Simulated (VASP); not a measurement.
Given:

```
CELL_PARAMETERS angstrom
      4.84473    -2.53203    -0.00185
      4.84473     2.53203    -0.00185
      3.52299     0.00000     4.17984
ATOMIC_POSITIONS crystal
  Cr 0.84800 0.84800 0.84800
  Cr 0.34800 0.34800 0.34800
  Cr 0.15200 0.15200 0.15200
  Cr 0.65200 0.65200 0.65200
  O  0.44616 0.05384 0.75000
  O  0.05384 0.75000 0.44616
  O  0.55384 0.94616 0.25000
  O  0.25000 0.55384 0.94616
  O  0.94616 0.25000 0.55384
  O  0.75000 0.44616 0.05384
```
Starting moments (μB, in the order of the record's atoms Cr Cr Cr Cr O O O O O O): -2.9 -2.9 2.9 2.9 0.0 0.0 0.0 0.0 0.0 0.0.

All values below come from PBE GGA + U (Dudarev), VASP's PBE PAW potentials (set 64) (plane waves; VASP). Settings: 520 eV cut-off, 6×6×6 Γ-centred mesh, tetrahedra with Blöchl corrections, potentials Cr_pv O, U − J: Cr 3.70 eV.

The cores are frozen, which limits the accuracy of field gradients.

Give the principal components of the electric field gradient (V/Å²) and the asymmetry η at each nucleus.

```csv
atom,Vxx,Vyy,Vzz,η
Cr1,-0.1,-0.1,0.1,-
Cr2,-0.1,-0.1,0.1,-
Cr3,-0.1,-0.1,0.1,-
Cr4,-0.1,-0.1,0.1,-
O5,26.5,12.4,-38.9,0.36
O6,26.5,12.4,-38.9,0.36
O7,26.5,12.4,-38.9,0.36
O8,26.5,12.4,-38.9,0.36
O9,26.5,12.4,-38.9,0.36
O10,26.5,12.4,-38.9,0.36
```

The compound is Cr2O3 in the corundum structure. It was relaxed first, which changed the volume by +6 %.
